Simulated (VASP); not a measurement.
# CaO (I4/mmm) in VASP: notebook

The runs below take CaO through single point, with PBE.

Everything below comes from runs of VASP 6.6.1. Logs are shortened: lines on timing, memory, paths and dates and some standing lists are left out, and cuts for length are marked.

**1. The crystal as given**

Symmetry: I4/mmm, No. 139, tetragonal system. Conventional cell: a = 3.323 Å, b = 3.323 Å, c = 4.912 Å, α = 90.00°, β = 90.00°, γ = 90.00°. O (site symmetry 4/mmm) has 6 Ca at 2.35 to 2.46 Å as nearest neighbours. Around Ca (site symmetry 4/mmm) lie 6 O at 2.35 to 2.46 Å.

The cell was built by a generator and needn't be a form met in nature.

**2. Single point, PBE**

INCAR

```
SYSTEM = CaO
  PREC = Accurate
  ENCUT = 520
  EDIFF = 1E-6
  ISMEAR = 0
  SIGMA = 0.01
  LREAL = .False.
  LASPH = .True.
  NELM = 100
  ALGO = Normal
  ISIF = 2
  LWAVE = .False.
  LCHARG = .False.
  GGA = PE
  NBANDS = 24
```

KPOINTS

```
regular mesh
0
Gamma
  8 8 6
  0 0 0
```

POSCAR

```
CaO
1.0
    3.3230000000      0.0000000000      0.0000000000
    0.0000000000      3.3230000000      0.0000000000
    0.0000000000      0.0000000000      4.9118032552
O Ca
2 2
Direct
    0.0000000000      0.0000000000      0.0000000000
    0.5000000000      0.5000000000      0.5000000000
    0.5000000000      0.5000000000      0.0000000000
    0.0000000000      0.0000000000      0.5000000000
```

Potentials or basis: VASP PAW PBE potentials, release 64 (O, Ca_sv).

Run with:

```bash
cat potpaw_PBE.64/O/POTCAR potpaw_PBE.64/Ca_sv/POTCAR > POTCAR
mpirun -np 1 vasp_std > vasp.out
```

OUTCAR:

```text
SYSTEM = CaO
   PREC = Accurate
   ENCUT = 520
   EDIFF = 1E-6
   ISMEAR = 0
   LREAL = .False.
   LASPH = .True.
   NELM = 100
   ISIF = 2
   GGA = PE

 ion  position               nearest neighbor table
   1  0.000  0.000  0.000-   3 2.35   3 2.35   3 2.35   3 2.35   4 2.46   4 2.46
   2  0.500  0.500  0.500-   4 2.35   4 2.35   4 2.35   4 2.35   3 2.46   3 2.46
   3  0.500  0.500  0.000-   1 2.35   1 2.35   1 2.35   1 2.35   2 2.46   2 2.46
   4  0.000  0.000  0.500-   2 2.35   2 2.35   2 2.35   2 2.35   1 2.46   1 2.46

  LATTYP: Found a simple tetragonal cell.
 ALAT       =     3.3230000000
 C/A-ratio  =     1.4781231584

  Lattice vectors:

 A1 = (   3.3230000000,   0.0000000000,   0.0000000000)
 A2 = (   0.0000000000,   3.3230000000,   0.0000000000)
 A3 = (   0.0000000000,   0.0000000000,   4.9118032552)

Analysis of symmetry for initial positions (statically):
=====================================================================
 Subroutine PRICEL returns following result:

  LATTYP: Found a body centered tetragonal cell.
 ALAT       =     3.3230000000
 C/A-ratio  =     1.4781231584

  Lattice vectors:

 A1 = (   1.6615000000,  -1.6615000000,  -2.4559016276)
 A2 = (  -1.6615000000,   1.6615000000,  -2.4559016276)
 A3 = (   1.6615000000,   1.6615000000,   2.4559016276)

   2 primitive cells build up your supercell.

 Routine SETGRP: Setting up the symmetry group for a
 simple tetragonal supercell.

 Subroutine GETGRP returns: Found 16 space group operations
 (whereof 16 operations were pure point group operations)
 out of a pool of 16 trial point group operations.

The static configuration has the point symmetry D_4h.

Analysis of symmetry for dynamics (positions and initial velocities):
=====================================================================
 Subroutine PRICEL returns following result:

  LATTYP: Found a body centered tetragonal cell.
 ALAT       =     3.3230000000
 C/A-ratio  =     1.4781231584

  Lattice vectors:

 A1 = (   1.6615000000,  -1.6615000000,  -2.4559016276)
 A2 = (  -1.6615000000,   1.6615000000,  -2.4559016276)
 A3 = (   1.6615000000,   1.6615000000,   2.4559016276)

   2 primitive cells build up your supercell.

 Routine SETGRP: Setting up the symmetry group for a
 simple tetragonal supercell.
[... 101 lines left out ...]
   LSORBIT =      F    spin-orbit coupling
   LASPH  =      T    aspherical Exc in radial PAW
   ENCUT  =  520.0 eV  38.22 Ry    6.18 a.u.   6.18  6.18  9.13*2*pi/ulx,y,z
   NELM   =    100;   NELMIN=  2; NELMDL= -5     # of ELM steps
   EDIFF  = 0.1E-05   stopping-criterion for ELM
   LREAL  =      F    real-space projection
   EDIFFG = 0.1E-04   stopping-criterion for IOM
   NSW    =      0    number of steps for IOM
   IBRION =     -1    ionic relax: 0-MD 1-quasi-New 2-CG
   NFREE  =      0    steps in history (QN), initial steepest desc. (CG)
   ISIF   =      2    stress and relaxation
   ISYM   =      2    0-nonsym 1-usesym 2-fastsym
   POTIM  = 0.5000    time-step for ionic-motion
   TEBEG  =    0.0;   TEEND  =   0.0 temperature during run
   PSTRESS=    0.0 pullay stress
   NELECT =      32.0000    total number of electrons
   NUPDOWN=      -1.0000    fix difference up-down
   EMIN   =  10.00;   EMAX   =-10.00  energy-range for DOS
   EFERMI =   0.00;   METHOD = LEGACY
   ISMEAR =     0;   SIGMA  =   0.01  broadening in eV -4-tet -1-fermi 0-gaus
   EFERMI_NEDOS =   21; number of points for ismear=-14 and -15
   IALGO  =     38    algorithm
   IMIX   =      4    mixing-type and parameters
     AMIX     =   0.40;   BMIX     =  1.00
     AMIX_MAG =   1.60;   BMIX_MAG =  1.00
  volume/ion in A,a.u.               =      13.56        91.50
  Fermi-wavevector in a.u.,A,eV,Ry     =   1.373065  2.594716 25.651147  1.885306
  Thomas-Fermi vector in A             =   2.498615
   LORBIT       =      0    0 simple, 1 ext, 2 COOP (PROOUT), +10 PAW based schemes
   GGA     = PE    functional components
   LHFCALC =     F    Hartree Fock is set to
   AEXX    =    0.0000 exact exchange contribution
   IVDW    =     0    specifies the selected vdW correction
   LEPSILON=     F    determine dielectric tensor
   LRPA    =     F    only Hartree local field effects (RPA)
 non-spin polarized calculation
 Gauss-broadening in eV      SIGMA  =   0.01
  energy-cutoff  :      520.00
  volume of cell :       54.24
 maximum number of plane-waves:      1488
 NGX is ok and might be reduce to    28
   NGX = 13   NGY = 13   NGZ = 19

 number of electron      32.0000001 magnetization

 Free energy of the ion-electron system (eV)
  ---------------------------------------------------
  ext. energy  EPLUGINS =         0.00000000
  ---------------------------------------------------
  free energy    TOTEN  =       -25.53267549 eV

  energy without entropy =      -25.53267549  energy(sigma->0) =      -25.53267549

 E-fermi :   2.6574     XC(G=0): -10.5861

 val. band max:        2.5220843414   @ k =   0.0000   0.0000   0.0000
 cond. band min:       6.0769538272   @ k =   0.5000   0.5000   0.0000
 fundamental gap:      3.5548694858
 Fermi energy:         2.6574339721

 k-point     1 :       0.0000    0.0000    0.0000
  band No.  band energies     occupation
      1     -35.0477      2.00000
      2     -34.9126      2.00000
      3     -16.4596      2.00000
      4     -15.9985      2.00000
      5     -15.9985      2.00000
      6     -15.8189      2.00000
[... 637 lines left out ...]
     23      11.1523      0.00000
     24      11.1523      0.00000

 [... further k-points ...]

------------------------ aborting loop because EDIFF is reached ----------------------------------------

  FORCE on cell =-STRESS in cart. coord.  units (eV):
  Direction    XX          YY          ZZ          XY          YZ          ZX
  --------------------------------------------------------------------------------------
  -------------------------------------------------------------------------------------
  Total        2.7636524      2.7636524      0.1483021      0.0000000     -0.0000000     -0.0000000
  in kB       81.6380000     81.6380000      4.3808298      0.0000000     -0.0000000     -0.0000000
  external PRESSURE =      55.8856099 kB  Pullay stress =       0.0000000 kB

 VOLUME and BASIS-vectors are now :
 -----------------------------------------------------------------------------
  energy-cutoff  :      520.00
  volume of cell :       54.24
      direct lattice vectors                 reciprocal lattice vectors
     3.323000000  0.000000000  0.000000000     0.300932892  0.000000000  0.000000000
     0.000000000  3.323000000  0.000000000     0.000000000  0.300932892  0.000000000
     0.000000000  0.000000000  4.911803255     0.000000000  0.000000000  0.203591217

 POSITION                                       TOTAL-FORCE (eV/Angst)
 -----------------------------------------------------------------------------------
      0.00000      0.00000      0.00000         0.000000      0.000000      0.000000
      1.66150      1.66150      2.45590        -0.000000     -0.000000     -0.000000
      1.66150      1.66150      0.00000        -0.000000     -0.000000      0.000000
      0.00000      0.00000      2.45590         0.000000      0.000000      0.000000
 -----------------------------------------------------------------------------------
    total drift:                                0.000000      0.000000      0.000000

  FREE ENERGIE OF THE ION-ELECTRON SYSTEM (eV)
  ---------------------------------------------------
  free  energy   TOTEN  =       -25.5326754903 eV

  energy  without entropy=      -25.5326754903  energy(sigma->0) =      -25.53267549
```

OSZICAR:

```text
N       E                     dE             d eps       ncg     rms          rms(c)
DAV:   1     0.306886112780E+03    0.30689E+03   -0.16233E+04  2880   0.136E+03
DAV:   2    -0.594839773635E+01   -0.31283E+03   -0.29524E+03  3352   0.391E+02
DAV:   3    -0.282205348687E+02   -0.22272E+02   -0.22088E+02  4760   0.972E+01
DAV:   4    -0.289828729888E+02   -0.76234E+00   -0.76176E+00  3704   0.151E+01
DAV:   5    -0.289924837406E+02   -0.96108E-02   -0.96105E-02  4232   0.153E+00    0.122E+01
DAV:   6    -0.255392846383E+02    0.34532E+01   -0.16725E+01  4128   0.277E+01    0.481E+00
DAV:   7    -0.255372169563E+02    0.20677E-02   -0.18740E+00  3744   0.902E+00    0.260E+00
DAV:   8    -0.255449509152E+02   -0.77340E-02   -0.27841E-01  3248   0.379E+00    0.887E-01
DAV:   9    -0.255312806146E+02    0.13670E-01   -0.96500E-02  4408   0.187E+00    0.189E-01
DAV:  10    -0.255328721902E+02   -0.15916E-02   -0.95359E-03  3496   0.676E-01    0.108E-01
DAV:  11    -0.255327425823E+02    0.12961E-03   -0.30693E-03  3800   0.335E-01    0.660E-02
DAV:  12    -0.255326742892E+02    0.68293E-04   -0.43892E-04  3560   0.147E-01    0.674E-03
DAV:  13    -0.255326753717E+02   -0.10825E-05   -0.18045E-05  3712   0.306E-02    0.104E-03
DAV:  14    -0.255326754903E+02   -0.11862E-06   -0.46861E-07  2032   0.443E-03
   1 F= -.25532675E+02 E0= -.25532675E+02  d E =-.808067E-84
```

stdout:

```text
POSCAR found type information on POSCAR O Ca
 POSCAR found :  2 types and       4 ions
 scaLAPACK will be used
 LDA part: xc-table for (Slater+PW92), standard interpolation
 POSCAR, INCAR and KPOINTS ok, starting setup
 FFT: planning ... GRIDC
 FFT: planning ... GRID_SOFT
 FFT: planning ... GRID
 WAVECAR not read
 entering main loop
```

It took 30 s on 1 thread of Intel Xeon 6975P-C (Granite Rapids), shared host; peak memory 0.21 GiB.

What came out:

* Free energy: -25.5327 eV
* Pressure: 5.6 GPa
* Band gap on the k mesh: 3.55 eV

**3. Single point, PBE**

INCAR

```
  ALGO = Normal
  EDIFF = 1E-6
  ENCUT = 520
  GGA = PE
  ISIF = 2
  ISMEAR = 0
  LASPH = T
  LCHARG = T
  LELF = T
  LREAL = F
  LVHAR = T
  LWAVE = F
  NBANDS = 24
  NELM = 100
  PREC = Accurate
  SIGMA = 0.01
```

KPOINTS

```
k-points
0
Gamma
  8 8 6
```

Edit POSCAR of step 2 so:

```diff
@@ -4,3 +4,3 @@
     0.0000000000      3.3230000000      0.0000000000
-    0.0000000000      0.0000000000      4.9118032552
+    0.0000000000      0.0000000000      4.9213978326
 O Ca
```

Potentials or basis: VASP PAW PBE potentials, release 64 (O, Ca_sv).

Run with:

```bash
cat potpaw_PBE.64/O/POTCAR potpaw_PBE.64/Ca_sv/POTCAR > POTCAR
mpirun -np 1 vasp_std > vasp.out
```

It took 31 s on 1 thread of Intel Xeon 6975P-C (Granite Rapids), shared host; peak memory 0.21 GiB.

It converged, with:

* Free energy: -25.5329 eV
* Pressure: 5.4 GPa
* Band gap on the k mesh: 3.55 eV

Stress tensor (GPa, compression positive):
```
8.04 0.00 0.00
0.00 8.04 0.00
0.00 0.00 0.08
```

Levels at points of the mesh, in eV from the valence-band top:
| k point | band 12 | band 13 | band 14 | band 15 | band 16 | band 17 | band 18 | band 19 | band 20 | band 21 |
| --- | --- | --- | --- | --- | --- | --- | --- | --- | --- | --- |
| (0.00, 0.00, 0.00) | -0.33 | -0.33 | -0.12 | 0.00 | 0.00 | 3.69 | 4.76 | 6.04 | 6.36 | 6.36 |
| (0.50, 0.00, 0.00) | -2.20 | -1.22 | -1.22 | -1.05 | -1.05 | 6.59 | 6.59 | 7.28 | 7.28 | 8.01 |
| (0.50, 0.50, 0.00) | -1.23 | -0.49 | -0.49 | -0.39 | -0.39 | 3.55 | 3.55 | 8.13 | 8.13 | 9.05 |
| (0.00, 0.00, 0.50) | -1.73 | -0.25 | -0.25 | -0.25 | -0.25 | 4.67 | 4.67 | 6.99 | 6.99 | 8.09 |
| (0.50, 0.00, 0.50) | -2.73 | -1.30 | -1.30 | -1.30 | -1.30 | 7.11 | 7.11 | 8.43 | 8.43 | 8.48 |
| (0.50, 0.50, 0.50) | -1.27 | -1.00 | -1.00 | -1.00 | -1.00 | 6.13 | 6.13 | 6.13 | 6.13 | 8.72 |
